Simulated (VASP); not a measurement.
Computed with PBE GGA, VASP's PBE PAW potentials (set 64) (plane waves; VASP 6.6.1).

A VASP calculation is set up with these files.

### KPOINTS
```
kpoints
0
Gamma
2 2 2
```

**POSCAR**
```
PtAs2
1
    6.0183570000     0.0000000000     0.0000000000
    0.0000000000     6.0183570000     0.0000000000
    0.0000000000     0.0000000000     6.0183570000
As Pt
8 4
Direct
  0.6170000000   0.8830000000   0.1170000000
  0.1170000000   0.6170000000   0.8830000000
  0.6170000000   0.6170000000   0.6170000000
  0.3830000000   0.3830000000   0.3830000000
  0.8830000000   0.1170000000   0.6170000000
  0.8830000000   0.3830000000   0.1170000000
  0.1170000000   0.8830000000   0.3830000000
  0.3830000000   0.1170000000   0.8830000000
  0.0000000000   0.5000000000   0.5000000000
  0.5000000000   0.0000000000   0.5000000000
  0.0000000000   0.0000000000   0.0000000000
  0.5000000000   0.5000000000   0.0000000000
```

INCAR:
```
ALGO=Normal
EDIFF=1E-6
EDIFFG=-0.01
ENCUT=240
GGA=PE
IBRION=2
ISIF=3
ISMEAR=0
LASPH=T
LCHARG=F
LMAXMIX=6
LREAL=F
LWAVE=F
NELM=100
NSW=50
PREC=Accurate
SIGMA=0.01
SYSTEM=PtAs2
```

POTCAR, in this order: As Pt (PBE.64 set). Program: vasp_std.

What will the output report for the number of irreducible k-points (NKPTS), largest plane-wave count, number of space-group operations, FFT grid (NGX, NGY, NGZ)?

```yaml
number of irreducible k-points (NKPTS): 4
largest_plane_wave_count: 1856
number_of_space_group_operations: 24
FFT grid (NGX, NGY, NGZ): 30 × 30 × 30
```

The structure is a typed PtAs2 crystal. This run relaxes it. Symmetry was kept, so distortions that lower it aren't found. The k-mesh is coarse (spacing up to 0.52 per Å, 2π included), so the numbers may not be converged in it. The run is one of a series of settings (EDIFFG = -0.01, ENCUT = 240, IBRION = 2, ISIF = 3, NSW = 50, KPOINTS 2×2×2 Γ-centred mesh against the base run), some of them coarse on purpose.
